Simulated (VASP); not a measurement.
Level of theory: PBE GGA, VASP's PBE PAW potentials (set 64) (plane waves; VASP 6.6.1).

VASP input:

INCAR:
```
# general
SYSTEM  = Mg3Sb2
PREC    = Accurate
ENCUT   = 400   # plane-wave cut-off (eV)
LREAL   = .FALSE.
LASPH   = .TRUE.
NBANDS  = 36

# electronic loop
EDIFF   = 1E-7   # SCF stop (eV)
NELM    = 100   # most electronic steps
ALGO    = Normal   # blocked Davidson
LMAXMIX = 4   # l cut-off of mixed one-centre charges

# smearing
ISMEAR  = 0
SIGMA   = 0.01

# functional
GGA     = PE

# output
LWAVE   = .FALSE.
LCHARG  = .FALSE.
NEDOS   = 1001   # DOS grid

# other
LOPTICS = .TRUE.
CSHIFT  = 0.1
```

KPOINTS:
```
Automatic mesh
0
Gamma
13 13 7
0 0 0
```

**POSCAR**
```
Mg3Sb2
1
    2.2983918029    -3.9809315411     0.0000000000
    2.2983918029     3.9809315411     0.0000000000
    0.0000000000     0.0000000000     7.2717475603
Mg Sb
3 2
Direct
  0.0000000000   0.0000000000   0.0000000000
  0.3333330000   0.6666670000   0.6325190223
  0.6666670000   0.3333330000   0.3674809777
  0.3333330000   0.6666670000   0.2253756094
  0.6666670000   0.3333330000   0.7746243906
```

POTCAR, in this order: Mg Sb (PBE.64 set). Program: vasp_std.

The dielectric response may not be converged in the k-mesh; for small gaps it tends to come out too large.

Q: What does the run give for the energy per atom (σ→0)?

A: 
* **energy per atom (σ→0)**: -2.930 eV/atom

### OSZICAR
```
...
DAV:   9    -0.146478492828E+02    0.15857E-04   -0.49103E-04 10852   0.799E-02    0.821E-02
DAV:  10    -0.146478811733E+02   -0.31891E-04   -0.11505E-04 10308   0.315E-02    0.219E-02
DAV:  11    -0.146478739235E+02    0.72499E-05   -0.10334E-05 10128   0.112E-02    0.675E-03
DAV:  12    -0.146478766713E+02   -0.27478E-05   -0.46246E-06 10548   0.502E-03    0.347E-03
DAV:  13    -0.146478765583E+02    0.11295E-06   -0.19205E-07 10992   0.131E-03    0.441E-04
DAV:  14    -0.146478766008E+02   -0.42450E-07   -0.64509E-08 10340   0.615E-04
   1 F= -.14647877E+02 E0= -.14647877E+02  d E =-.289973E-12
 imaginary and real dielectric function
```

The compound is Mg3Sb2 in the a-la2o3 structure. It was relaxed first.
